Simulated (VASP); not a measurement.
Input of a VASP 6.6.1 run:

INCAR

```
SYSTEM = Cu5C2
PREC = Accurate
ENCUT = 520
EDIFF = 1E-7
ISMEAR = -1
SIGMA = 0.05
LREAL = .FALSE.
LASPH = .TRUE.
NELM = 60
ALGO = Normal
ISIF = 2
LWAVE = .FALSE.
LCHARG = .FALSE.
NBANDS = 40
```

Contents of KPOINTS:

```
regular mesh
0
G
  12 12 1
  0 0 0
```

File POSCAR:

```
Cu5C2
1.0
    2.5560000000      0.0000000000      0.0000000000
   -1.2780000000      2.2135609321      0.0000000000
    0.0000000000      0.0000000000     24.4480000000
Cu C
5 2
Direct
    0.0000000000      0.0000000000      0.2658704188
    0.3333333333      0.6666666667      0.3512352749
    0.6666666667      0.3333333333      0.4366001309
    0.0000000000      0.0000000000      0.5219649869
    0.3333333333      0.6666666667      0.6073298429
    0.3333333333      0.6666666667      0.7341295812
    0.6666666667      0.3333333333      0.7341295812
```

Potentials or basis: VASP PAW LDA potentials, release 64 (Cu, C).

The run is started by

```console
$ cat potpaw_LDA.64/Cu/POTCAR potpaw_LDA.64/C/POTCAR > POTCAR
$ mpirun -np 1 vasp_std > vasp.out
```

(1) What does it give for the largest force?

(2) What does it give for the band gap on the k mesh?

Results:

(1) 0.492 eV/Å.

(2) none (metal or under the smearing width).

The LDA single point behind this (7 atoms in its input) took 1.7 min of wall time on one MPI rank of Intel Xeon 6975P-C (Granite Rapids). The host was shared, so the time is rough.
